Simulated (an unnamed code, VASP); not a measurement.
# Cross-check of Ga2Te2MoS3 (2H-MoTe2 under alpha-Ga2S3 ferroelectric layer, AA') between VASP and the unnamed code

Wanted: the spread between two codes on one cell, functional and k mesh. Of the first pair: The structure shown is the start of the unnamed-code relaxation below; VASP solves that cell, so the two are compared at the walk's first step.

Method: plane waves, with VASP 6.6.1 beside it; PBE with D3(BJ), in the unnamed code.

## 1. The structure

The cell holds 8 atoms: 2 Te, 1 Mo, 3 S and 2 Ga. Cell: a = 3.600 Å, b = 3.600 Å, c = 57.228 Å, α = 90.0°, β = 90.0°, γ = 120.0°. Vacuum lies along c.

## 2. The unnamed code: relaxation, PBE with D3(BJ)

The unnamed code runs on its default PAW (the set named soft_2) files.

The two programs are compared at the cell with which this relaxation starts, whose forces are those of its first step.

File input.yaml:

```yaml
crystal:
  lattice:
    - [3.6, 0.0, 0.0]
    - [-1.8, 3.1176914536, 0.0]
    - [0.0, 0.0, 57.2283881193]
  atoms:
    - { symbol: Te, position: [0.3333333333, 0.6666666667, 0.3852982886] }
    - { symbol: Mo, position: [0.0, 0.0, 0.4182723313] }
    - { symbol: Te, position: [0.3333333333, 0.6666666667, 0.451246374] }
    - { symbol: S, position: [0.3333333333, 0.6666666667, 0.5062889867] }
    - { symbol: Ga, position: [0.0, 0.0, 0.525990828] }
    - { symbol: S, position: [0.0, 0.0, 0.5656564568] }
    - { symbol: Ga, position: [0.6666666667, 0.3333333333, 0.5928594048] }
    - { symbol: S, position: [0.3333333333, 0.6666666667, 0.6147017114] }
  periodic: [true, true, false]
kpoints:
  mp_grid: { grid: [12, 12, 1] }
hamiltonian:
  xc: pbe
  dispersion: d3bj
scf:
  occupations: { method: fermi_dirac, width: 0.05 }
  convergence: { dr2_threshold: 1.0e-09 }
relax:
  f_tol: 0.004
  max_steps: 90
  cell: {}
output:
  write_potential: true
  write_density: true
  volumetric_format: npy
```

Started as:

```sh
$ dft run input.yaml --threads 4 --pin off --max-ram 8192MiB --backend cpu --events-out ev --progress --plain --runs-dir out
```

Numbers of over 12 decimals in the logs are rounded to 6 here.

The program printed:

```text
Warning: relax.cell: scf.convergence.dr2_threshold = 1e-9 eV is looser than the 1.49554420315e-10 eV advised for a relaxation that steers and ends on the stress (1e-10 eV for each atom of the cell: 8, times the square of relax.cell.stress_2d_tol = 0.05 N/m over 23.1 Å (the atoms' height at the walk's start and 5 Å past either face), 2.162e-2 GPa, over a crystal's default 0.05). What an SCF threshold leaves in a stress goes as its square root, and in the free energy as the threshold itself, and one threshold admits the most on a small cell: [figures from the program's tests cut] Set scf.convergence.dr2_threshold to 1.49554420315e-10 eV or tighter. [rest of the remark cut]
Engine: dft, x86_64-unknown-linux-gnu
Pseudopotentials: kind: paw
Pseudopotential: Te, paw, valence charge 16, recommended cutoff 420 eV (normal), Te.paw
Pseudopotential: Mo, paw, valence charge 14, recommended cutoff 420 eV (normal), Mo.paw
Pseudopotential: S, paw, valence charge 6, recommended cutoff 420 eV (normal), S.paw
Pseudopotential: Ga, paw, valence charge 13, recommended cutoff 420 eV (normal), Ga.paw
Functional definition: PBE
  parameter kappa = 0.804
  parameter beta = 0.066725
  exchange = pbe_x(kappa = kappa, mu = beta*pi^2/3)
  correlation = pbe_c(beta = beta)
Crystal: 8 atoms, lattice volume = 642.314 Å³
Basis set: ecut = 420 eV, 12395 PW (Γ), exchange–correlation on 50×50×768 points (8 copies of the dense FFT grid, shifted against one another)
Bands: 54, of which v1, the nominal top of the filled ones, is band 45 counted from 1 (44 counted from 0)
Symmetry: 6 space group operations
Space group: P3m1 (ITA 156), of the structure as read, at distance tolerance 8.6e-5 Å
k-points: 19 of 144 (time reversal used)
Non-local potential: Te, projectors of the file, l = 0: 2, l = 1: 2, l = 2: 2, l = 3: 2
Non-local potential: Mo, projectors of the file, l = 0: 3, l = 1: 2, l = 2: 2, l = 3: 1
Non-local potential: S, projectors of the file, l = 0: 2, l = 1: 2, l = 2: 2
Non-local potential: Ga, projectors of the file, l = 0: 2, l = 1: 2, l = 2: 3, l = 3: 1
PAW form: soft (Blöchl's): semilocal exchange-correlation on the pseudo side does not see the compensation charge
PAW one-centre angular grid: Te, 590 points (default); XC on 64 Gauss nodes
PAW one-centre angular grid: Mo, 590 points (default); XC on 64 Gauss nodes
PAW one-centre angular grid: S, 110 points (default); XC on 64 Gauss nodes
PAW one-centre angular grid: Ga, 590 points (default); XC on 64 Gauss nodes
Initial density: superposition of atomic densities (neutral atoms: chi_scale 0, normalization atom), corrected by the library's trained network
Initial wavefunctions: pseudopotential atomic-orbital guess
Functional: x = pbe(κ = 0.804, μ = 0.219515), c = pbe(β = 0.066725)
SCF iter   1: F=—  HF=-29194.074671 eV  |F-HF|=—  |Δ(HF+E_count)|=         —  Δρ=1.91e-3  dr2=1.35e-1  ethr=1.77e-3  ⟨swp⟩=17.8  Hψ=6670  notcnv=0
preconditioner: auto → Resta (q_TF=auto, 1.966 Å⁻¹)  ε∞=2.1  [insulator: Δε(μ)=1.075 eV  Ē_g=11.151 eV  σ=0.050 eV  W_gap=1.00  n_scr=34 (ndim 8)  ℏωp=11.5 eV  f_vac=0.705  D(μ)=0.00/eV (n_scr^D=0)  ε∞_Penn≈2.1  vacuum switching on, ρ_ref=9.0e-3 e/Å³]
SCF iter   2: F=—  HF=-29194.117558 eV  |F-HF|=—  |Δ(HF+E_count)|=   4.29e-2  Δρ=2.38e-3  dr2=5.84e-1  ethr=1.50e-4  ⟨swp⟩=4.4  Hψ=2528  notcnv=0  defer=35
SCF iter   3: F=—  HF=-29194.074531 eV  |F-HF|=—  |Δ(HF+E_count)|=   4.30e-2  Δρ=8.07e-4  dr2=1.55e-2  ethr=1.50e-4  ⟨swp⟩=3.9  Hψ=1598  notcnv=0  defer=35
SCF iter   4: F=—  HF=-29194.076691 eV  |F-HF|=—  |Δ(HF+E_count)|=   2.16e-3  Δρ=5.91e-4  dr2=2.50e-2  ethr=1.73e-5  ⟨swp⟩=2.8  Hψ=1688  notcnv=0  defer=34
SCF iter   5: F=—  HF=-29194.075553 eV  |F-HF|=—  |Δ(HF+E_count)|=   1.14e-3  Δρ=2.55e-4  dr2=2.16e-3  ethr=1.73e-5  ⟨swp⟩=2.3  Hψ=1192  notcnv=0  defer=34
SCF iter   6: F=—  HF=-29194.075596 eV  |F-HF|=—  |Δ(HF+E_count)|=   4.25e-5  Δρ=1.08e-4  dr2=2.01e-4  ethr=2.40e-6  ⟨swp⟩=2.6  Hψ=1470  notcnv=0  defer=34
SCF iter   7: F=—  HF=-29194.075613 eV  |F-HF|=—  |Δ(HF+E_count)|=   1.74e-5  Δρ=6.51e-5  dr2=3.88e-5  ethr=2.23e-7  ⟨swp⟩=3.1  Hψ=1704  notcnv=0  defer=34
SCF iter   8: F=—  HF=-29194.075636 eV  |F-HF|=—  |Δ(HF+E_count)|=   2.25e-5  Δρ=2.80e-5  dr2=3.28e-6  ethr=4.31e-8  ⟨swp⟩=2.7  Hψ=1668  notcnv=0  defer=34
SCF iter   9: F=—  HF=-29194.075812 eV  |F-HF|=—  |Δ(HF+E_count)|=   1.76e-4  Δρ=1.16e-5  dr2=6.52e-7  ethr=3.65e-9  ⟨swp⟩=3.6  Hψ=2307  notcnv=0  defer=34
[...]
SCF iter   4: F=—  HF=-29194.494803 eV  |F-HF|=—  |Δ(HF+E_count)|=   1.70e-8  Δρ=2.61e-6  dr2=2.34e-7  ethr=2.40e-10  ⟨swp⟩=2.9  Hψ=1805  notcnv=0
SCF iter   5: F=—  HF=-29194.494803 eV  |F-HF|=—  |Δ(HF+E_count)|=   2.09e-8  Δρ=8.99e-7  dr2=2.26e-8  ethr=2.40e-10  ⟨swp⟩=1.9  Hψ=1084  notcnv=0
SCF iter   6: F=—  HF=-29194.494803 eV  |F-HF|=—  |Δ(HF+E_count)|=   1.18e-9  Δρ=3.43e-7  dr2=2.14e-9  ethr=2.51e-11  ⟨swp⟩=2.9  Hψ=1533  notcnv=0
SCF iter   7: F=-29194.494803 eV  HF=-29194.494803 eV  |F-HF|=2.33e-10  |Δ(HF+E_count)|=  2.98e-10  Δρ=1.68e-7  dr2=1.09e-10  ethr=1.11e-12  ⟨swp⟩=17.0  Hψ=8683  notcnv=0
SCF 10 converged in 7 iterations: F = -29194.494803 eV  dr2 = 1.09e-10
relax step  10: F+E_penalty+E_count = -29194.49480267 eV  Δ(F+E_penalty+E_count) = +7.732e-4 eV  max|allowed force component| = 1.082e-3 eV/Å  Δτ_max = 0.0000 Å  P = +0.003 N/m  Ω = 628.400 Å³  fix = [c, alpha, beta]  reactions: c +0.000 N/m  stress off target by 3.08e-3 N/m on what of the cell is left free  SCF on the basis re-selected at this cell (its energy is not comparable with the rows above)  (7 SCF iters)
basis re-selected at this cell: Δ(F+E_penalty+E_count) = +7.732e-4 eV, ΔP = +0.003 N/m vs the last step (what re-selecting the basis moved, of the pressure what is left beyond the Pulay correction that the steps carried, after the strain that the cell walked since its last selection, with what the two solves' SCF thresholds leave and, on support functions, any second-order correction that the steps lacked; it is no measure of the basis error at this ecutwfc). The dense FFT grid was sized anew with the basis: this SCF ran on 24×24×384 points, the steps before it on 25×25×384, so part of this shift can come from that change (see relax.cell in the input reference). [rest of the remark cut]
WARN: The output density's exchange-correlation potential varies sharply where the density is thin. Do not read a vacuum level from v_tot or v_xc, or from such a field of the output density. On a cell that repeats whose density bears no net charge and no dipole along the vacuum's axis use v_es (v_loc + v_h of the components); under efield.dipole_correction with no amplitude use v_es + v_field, which holds any externa [...]
SCF converged after 7 iterations
Free energy (F): -29194.494803 eV
Harris-Foulkes:  -29194.494803 eV  (|F-HF|=2.33e-10)
Internal energy: -29194.494801 eV  (E = F + TS)
E sigma→0 (E₀):  -29194.494802 eV
Entropy (-TS):   -0.000001 eV (-0.000 meV/atom)
Fermi energy:    -5.090692 eV
--- Per-component energies (eV) ---
  E_band       = -2081.060216
  E_kinetic    = 1355.820831
  E_local      = -602982.869112  (includes V_loc(G=0)·N_el)
  E_nonlocal   = 464.818812
  E_hartree    = 300824.980312
  E_xc         = -860.500235
  E_vxc        = -814.484859  (∫ρ·V_xc dr)
  E_paw        = -18312.504915  (= ΣΔE_a)
  E_vpaw       = -1754.308272  (= ΣTr[D̂ρ^β])
  E_aug_tail   = -0.000552  (compensation charges beyond the density's cutoff)
  E_ewald      = 290318.383427
  E_disp       = -2.623369  (pairwise vdW)
  E_smearing   = -0.000001  (= −TS)
  E_closure    = 0.000000  (closes the sum)
  Σ components = -29194.494803   (vs F -29194.494803, Δ=0.00e0)
--- Forces (eV/Å), atoms counted from 1 ---
  atom   1  Te    -0.00000000    -0.00000000    -0.00037317
  atom   2  Mo     0.00000000     0.00000000    -0.00067278
  atom   3  Te    -0.00000000    -0.00000000     0.00042281
  atom   4  S      0.00000000     0.00000000     0.00034927
  atom   5  Ga     0.00000000    -0.00000000    -0.00108085
  atom   6  S      0.00000000     0.00000000     0.00106436
  atom   7  Ga    -0.00000000     0.00000000    -0.00022225
  atom   8  S      0.00000000    -0.00000000     0.00052016
  max |Σ_I F_I| component: 7.54e-6 eV/Å
--- 2D stress c σ (N/m, compression-positive) ---
        0.003081       0.000000       0.000000
       -0.000000       0.003081       0.000000
        0.000000       0.000000       0.000000
  P = ½ c Tr σ = 0.0031 N/m
--- Band table (eV; the first three rows and the last of 19) ---
  k-point 0: bands = [... 41 lower, -6.2975, -6.1666, -6.1666, -5.9885, -4.0765, -2.7371, -2.5832, -2.5832, ... 5 higher]
  k-point 1: bands = [... 41 lower, -6.3914, -6.3648, -6.0283, -5.9993, -3.7133, -2.9607, -2.8162, -2.5047, ... 5 higher]
  k-point 2: bands = [... 41 lower, -6.8875, -6.3708, -6.1014, -6.0007, -3.6436, -3.4531, -3.2463, -2.9691, ... 5 higher]
  k-point 18: bands = [... 41 lower, -8.0390, -7.2784, -6.5267, -5.6237, -4.5681, -3.7678, -3.5544, -3.1090, ... 5 higher]
  the weakly bound empty levels are not read free of the cell's end (no_gap_told)
--- Relaxed structure (9 steps of the walk, 8 accepted, 1 SCFs on fresh bases) ---
  F+E_penalty+E_count = -29194.49480267 eV   max|allowed force component| = 1.082e-3 eV/Å   (the final SCF, on the basis selected at the relaxed cell)
  cell:  # Å, volume = 628.4003 Å³
    - [3.560796, 0, 0]
    - [-1.780398, 3.083740, 0]
    - [0, 0, 57.2283881193]
  atoms:
    - { symbol: Te, position: [0.333333, 0.666667, 0.381642] }
    - { symbol: Mo, position: [-1.2346182858277119e-17, -2.0816681711721697e-17, 0.413013] }
    - { symbol: Te, position: [0.333333, 0.666667, 0.444375] }
    - { symbol: S, position: [0.333333, 0.666667, 0.511228] }
    - { symbol: Ga, position: [-6.818193596830155e-18, -2.0816681711721685e-17, 0.530128] }
    - { symbol: S, position: [-7.538186774162451e-18, -2.0816681711721685e-17, 0.568569] }
    - { symbol: Ga, position: [0.666667, 0.333333, 0.595521] }
    - { symbol: S, position: [0.333333, 0.666667, 0.615839] }
```

Run time: 4.7 min. Hardware: 4 threads of Intel Xeon at 2.70GHz, shared host; peak memory 1.4 GiB.

The column dr2 measures how far the density is from self-consistency, as an energy; F and HF (Harris–Foulkes) agree once it is small.

[end of part 1 of 2]

[Lines on the potential files, build, host, timing and source positions are cut from VASP's logs without a mark.]

[Logs are printed without paths, hosts, clocks, repeated set-up lines and the standing remarks that a program may print on its own settings, such as how far it seeks lower states.]

[Hosts, paths, dates, database ids (printed as entryN), source tags and the programs' standing remarks are cut or masked in the printed files.]

[VASP runs that did not converge can be left out without a line of their own.]
